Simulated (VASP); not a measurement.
A convergence study with VASP on SnTe (rock salt): a few settings are varied, all else stays as given below, so the limit is that of these other settings. The cell's lengths are 1 % over those of the tabulated start and one atom is moved, so it is off equilibrium.

```xyz
2
Lattice="0.0000 3.1916 3.1916 3.1916 0.0000 3.1916 3.1916 3.1916 0.0000" Properties=species:S:1:pos:R:3 pbc="T T T"
Sn     0.0000     0.0000     0.0000
Te     3.2522     3.1916     3.1916
```

These are PBE GGA, VASP's PBE PAW potentials (set 64) (plane waves; VASP) values and carry that method's errors. The last row used: 900 eV cut-off, 6×6×6 Γ-centred mesh, Gaussian smearing of 0.050 eV, potentials Sn_d Te_GW.

Gaps are read on the run's mesh, which can miss a band edge. Energies of different potentials or hybrids have different zeros.

```csv
setting,E (eV/atom),pressure (GPa),largest force (eV/Å),gap on the mesh (eV),plane waves
"ENCUT = 300, POTCAR Sn_d Te",-3.7820,0.37,0.046,0.145,778
"ENCUT = 400, POTCAR Sn_d Te",-3.7825,0.53,0.046,0.145,1243
"ENCUT = 520, POTCAR Sn_d Te",-3.7825,?,0.046,0.145,1807
"ENCUT = 700, POTCAR Sn_d Te",-3.7826,0.57,0.046,0.145,2764
"ENCUT = 900, POTCAR Sn_d Te",-3.7825,0.57,0.046,0.145,4002
"ENCUT = 300, POTCAR Sn Te",-3.7806,0.46,0.045,0.147,778
"ENCUT = 400, POTCAR Sn Te",-3.7806,0.46,0.045,0.147,1243
"ENCUT = 520, POTCAR Sn Te",-3.7807,0.47,0.045,0.147,1807
"ENCUT = 700, POTCAR Sn Te",-3.7807,0.47,0.045,0.147,2764
"ENCUT = 900, POTCAR Sn Te",-3.7807,0.47,0.045,0.147,4002
"ENCUT = 300, POTCAR Sn_d Te_GW",-3.7848,0.32,0.047,0.145,778
"ENCUT = 400, POTCAR Sn_d Te_GW",-3.7852,0.48,0.046,0.145,1243
"ENCUT = 520, POTCAR Sn_d Te_GW",-3.7852,0.49,0.046,0.145,1807
"ENCUT = 700, POTCAR Sn_d Te_GW",-3.7852,0.52,0.047,0.145,2764
"ENCUT = 900, POTCAR Sn_d Te_GW",-3.7854,0.46,0.047,0.145,4002
```

Question: Complete the blanks.

Answer: 
- ENCUT = 520, POTCAR Sn_d Te, pressure (GPa): 0.55

Left out are rungs that failed or repeat a setting and relaxations that didn't move; long series are thinned to 24 rows.

The compound is SnTe in the rock salt structure, which distorts at low temperature. The cell was not relaxed at this level, it is distorted from the ideal structure.
